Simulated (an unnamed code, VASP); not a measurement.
# SnO2 (1T-SnO2 3 layers, AA): VASP beside the unnamed code, part 2 of 2

Wanted: the spread between two codes on one cell, functional and k mesh. The cell is taken from a series of runs on this material, whose earlier steps may have relaxed, scaled, displaced or heated it; both programs get it as it stands.

VASP 6.6.1 and the unnamed code.

So far: The structure; the unnamed code: single point, PBE with D4; VASP: single point, PBE with D4; Comparison.

## Step 5: unnamed code: single point, PBE, spin-orbit coupling

Level of this step: the unnamed code beside VASP: Kohn-Sham DFT, plane waves, PBE, spin-orbit coupling (unnamed code).

A single point takes one fixed geometry, so differences don't come from the geometry; what else differs is listed under the comparison.

The cell is taken from a series of runs on this material, whose earlier steps may have relaxed, scaled, displaced or heated it; both programs get it as it stands.

input.yaml reads:

```yaml
crystal:
  lattice:
    - [3.2142496997, 0.0, 0.0]
    - [-1.6071248499, 2.7836218941, 0.0]
    - [0.0, 0.0, 29.1302968556]
  atoms:
    - { symbol: O, position: [0.6666666667, 0.3333333333, 0.3089566867] }
    - { symbol: Sn, position: [0.0, 0.0, 0.3437686084] }
    - { symbol: O, position: [0.3333333333, 0.6666666667, 0.3784620128] }
    - { symbol: O, position: [0.6666666667, 0.3333333333, 0.4653328187] }
    - { symbol: Sn, position: [0.0, 0.0, 0.5] }
    - { symbol: O, position: [0.3333333333, 0.6666666667, 0.5346671813] }
    - { symbol: O, position: [0.6666666667, 0.3333333333, 0.6215379872] }
    - { symbol: Sn, position: [0.0, 0.0, 0.6562313916] }
    - { symbol: O, position: [0.3333333333, 0.6666666667, 0.6910433133] }
kpoints:
  mp_grid: { grid: [12, 12, 1] }
  band_path:
    path: [[0, 0, 0], [0.5, 0, 0], [0.33333333, 0.33333333, 0], [0, 0, 0]]
    npoints: 16
hamiltonian:
  xc: pbe
  pseudopotentials: { kind: paw_fr }
magnetization:
  noncollinear: true
  spin_orbit: true
scf:
  occupations: { method: fermi_dirac, width: 0.02585 }
  convergence: { dr2_threshold: 1.0e-09 }
efield:
  axis: 3
  dipole_correction: true
  ramp_position: 0.97
  ramp_width: 0.06
  amplitude: 0
output:
  write_potential: true
  write_density: true
  volumetric_format: npy
```

Started as:

```sh
$ dft run input.yaml --threads 4 --pin off --max-ram 6144MiB --backend cpu --events-out ev --progress --plain --runs-dir out
```

Numbers of over 12 decimals in the logs are rounded to 6 here.

The log of the run:

```text
[...]
non-collinear run that drives no moment, with spin-orbit: no starting moment large enough to seed its density (crystal.atoms[].spin), no starting occupations that ask for one, no magnetisation constraint and no magnetic field, so the semilocal B_xc is pinned to zero
Crystal: 9 atoms, lattice volume = 260.636 Å³
[...]
k-point 1: bands = [... 74 lower, -1.5338, -1.5338, -1.1812, -1.1812, 1.4920, 1.4920, 1.9228, 1.9228, ... 14 higher]
  k-point 2: bands = [... 74 lower, -1.3705, -1.3705, -1.1011, -1.1011, 2.3954, 2.3954, 2.6624, 2.6624, ... 14 higher]
  k-point 18: bands = [... 74 lower, -1.1626, -1.1626, -1.1509, -1.1508, 5.0967, 5.0967, 5.1333, 5.1333, ... 14 higher]
[key lines of the parts left out:]
SCF converged after 13 iterations
Magnetization: |M| = 0.0000 μB,  M = (+0.0000, +0.0000, +0.0000) μB
Free energy (F): -21481.868498 eV
Fermi energy:    0.043187 eV
Dipole field:    D = -0.000005 V/Å  (p = -0.000007 e·Å, saw-weighted, corrected)
Work function:   Φ+ = 7.1053 eV   Φ− = 7.1052 eV
```

Elapsed: 77 s, on 4 threads of AMD EPYC 9R14 (Zen 4), shared host; peak memory 2.5 GiB.

## Step 6: VASP: single point, PBE, spin-orbit coupling

The same cell, functional, mesh and smearing now go to VASP, with its own data sets.

INCAR reads:

```
SYSTEM = SnO2
PREC = Accurate
ENCUT = 520
EDIFF = 1E-06
NELM = 200
ISMEAR = -1
SIGMA = 0.02585
LREAL = .FALSE.
ALGO = Normal
GGA = PE
LNONCOLLINEAR = .TRUE.
MAGMOM = 0 0 0 0 0 0 0 0 0 0 0 0 0 0 0 0 0 0 0 0 0 0 0 0 0 0 0
NBANDS = 96
GGA_COMPAT = .FALSE.
LASPH = .TRUE.
LSORBIT = .TRUE.
LORBIT = 11
LWAVE = .FALSE.
LCHARG = .FALSE.
ISIF = 2
LDIPOL = .TRUE.
IDIPOL = 3
DIPOL = 0.5 0.5 0.5
LVHAR = .TRUE.
EFERMI = MIDGAP
NELMDL = -8
KPAR = 2
```

POSCAR reads:

```
SnO2
1.0
    3.2142496997      0.0000000000      0.0000000000
   -1.6071248499      2.7836218941      0.0000000000
    0.0000000000      0.0000000000     29.1302968556
O Sn
6 3
Direct
    0.6666666667      0.3333333333      0.3089566867
    0.3333333333      0.6666666667      0.3784620128
    0.6666666667      0.3333333333      0.4653328187
    0.3333333333      0.6666666667      0.5346671813
    0.6666666667      0.3333333333      0.6215379872
    0.3333333333      0.6666666667      0.6910433133
    0.0000000000      0.0000000000      0.3437686084
    0.0000000000      0.0000000000      0.5000000000
    0.0000000000      0.0000000000      0.6562313916
```

KPOINTS reads:

```
Automatic mesh
0
Gamma
12 12 1
0 0 0
```

The projector-augmented-wave data sets are O and Sn_d (PBE family, release 64).

Started as:

```sh
$ mpirun -np 2 vasp_ncl
```

The log of the run:

```text
[... set-up lines as in an earlier step ...]
 entering main loop
       N       E                     dE             d eps       ncg     rms          rms(c)
DAV:   1     0.119057288398E+04    0.11906E+04   -0.35507E+04  3904   0.190E+03
DAV:   2     0.173008520538E+03   -0.10176E+04   -0.97584E+03  4304   0.564E+02
DAV:   3    -0.449474654761E+02   -0.21796E+03   -0.21433E+03  4208   0.257E+02
DAV:   4    -0.628005401511E+02   -0.17853E+02   -0.17611E+02  4392   0.816E+01
[...]
DAV:  25    -0.545629466599E+02   -0.18684E-05   -0.57001E-08  2560   0.139E-03    0.157E-04
DAV:  26    -0.545629484196E+02   -0.17597E-05   -0.83999E-08  2576   0.104E-03    0.115E-04
DAV:  27    -0.545629488454E+02   -0.42579E-06   -0.21448E-08  2552   0.859E-04
   1 F= -.54562949E+02 E0= -.54562949E+02  d E =-.182757E-19  mag=     0.0000    -0.0000    -0.0000
```

Parts of OUTCAR (step 6):

```text
  Total        2.4305292      2.4305292      1.7721983     -0.0000000      0.0000000      0.0000000
  in kB       14.9408964     14.9408964     10.8940189     -0.0000000      0.0000000      0.0000000
  external PRESSURE =      13.5919373 kB  Pullay stress =       0.0000000 kB

 POSITION                                       TOTAL-FORCE (eV/Angst)
 -----------------------------------------------------------------------------------
      1.60712      0.92787      9.00000         0.000000      0.000000     -0.097834
     -0.00000      1.85575     11.02471        -0.000000      0.000000      0.041671
      1.60712      0.92787     13.55528         0.000000      0.000000     -0.050163
     -0.00000      1.85575     15.57501        -0.000000      0.000000      0.050163
      1.60712      0.92787     18.10559        -0.000000     -0.000000     -0.041671
     -0.00000      1.85575     20.13030        -0.000000      0.000000      0.097834
      0.00000      0.00000     10.01408        -0.000000      0.000000     -0.114080
      0.00000      0.00000     14.56515        -0.000000      0.000000      0.000000
      0.00000      0.00000     19.11622        -0.000000     -0.000000      0.114080
 -----------------------------------------------------------------------------------
    total drift:                                0.000000     -0.000000      0.000000

  FREE ENERGIE OF THE ION-ELECTRON SYSTEM (eV)
  ---------------------------------------------------
  free  energy   TOTEN  =       -54.5629488454 eV

  energy  without entropy=      -54.5629488454  energy(sigma->0) =      -54.56294885

 magnetization (x)
# of ion       s       p       d       tot
------------------------------------------
    1       -0.000   0.000   0.000  -0.000
    2       -0.000   0.000   0.000  -0.000
    3       -0.000   0.000   0.000  -0.000
    4       -0.000   0.000   0.000  -0.000
    5       -0.000   0.000   0.000  -0.000
    6       -0.000   0.000   0.000  -0.000
    7       -0.000  -0.000   0.000  -0.000
    8       -0.000   0.000   0.000   0.000
    9        0.000  -0.000   0.000  -0.000
--------------------------------------------------
tot         -0.000  -0.000   0.000  -0.000

 magnetization (y)
# of ion       s       p       d       tot
------------------------------------------
    1        0.000  -0.000   0.000  -0.000
    2       -0.000   0.000   0.000   0.000
    3        0.000   0.000   0.000   0.000
    4        0.000   0.000   0.000   0.000
    5       -0.000  -0.000   0.000  -0.000
    6       -0.000  -0.000   0.000  -0.000
    7        0.000   0.000   0.000   0.000
    8        0.000   0.000  -0.000  -0.000
    9        0.000   0.000   0.000   0.000
--------------------------------------------------
tot          0.000   0.000   0.000   0.000

 magnetization (z)
# of ion       s       p       d       tot
------------------------------------------
    1        0.000   0.000   0.000   0.000
    2        0.000   0.000   0.000   0.000
    3        0.000   0.000   0.000   0.000
    4        0.000   0.000   0.000   0.000
    5        0.000   0.000   0.000   0.000
    6        0.000   0.000   0.000   0.000
    7        0.000   0.000   0.000   0.000
    8       -0.000  -0.000   0.000  -0.000
    9        0.000   0.000   0.000   0.000
--------------------------------------------------
tot         -0.000  -0.000   0.000  -0.000

[... 1 part as in an earlier step ...]

[... 2 further parts left out ...]
[key lines of the parts left out:]
E-fermi :  -1.4132
```

## Step 7: Comparison

What differs besides the data sets and the points named for the pairs above, as far as they apply: spin-orbit coupling enters by fully relativistic files in the unnamed code and inside the spheres in VASP. Total energies have different zeros and are not compared.

Compared:

| quantity | unnamed code | VASP | difference |
| --- | --- | --- | --- |
| gap on the k mesh (eV) | 2.157 | 2.132 | +0.025 |

A gap on the mesh is an upper bound, since the band edges may lie between its points. Where the cell holds vacuum, a pressure given here is an average over it and none of the material.

## Step 8: What came out

| Property | Result |
| --- | --- |
| difference in gap on the k mesh (single point, PBE with D4) | 0.023 eV |
| difference in gap on the k mesh (single point, PBE, spin-orbit coupling) | 0.025 eV |

The difference in gap on the k mesh is 0.025 eV (single point, PBE, spin-orbit coupling), within the 0.08 eV picked in this series as the mark of a large difference. How closely two codes agree says nothing of how well the functional describes the real material.

[Lines on the potential files, build, host, timing and source positions are cut from VASP's logs without a mark.]

[Logs are printed without paths, hosts, clocks, repeated set-up lines and the standing remarks that a program may print on its own settings, such as how far it seeks lower states.]

[Hosts, paths, dates, database ids (printed as entryN), source tags and the programs' standing remarks are cut or masked in the printed files.]

[VASP runs that did not converge can be left out without a line of their own.]
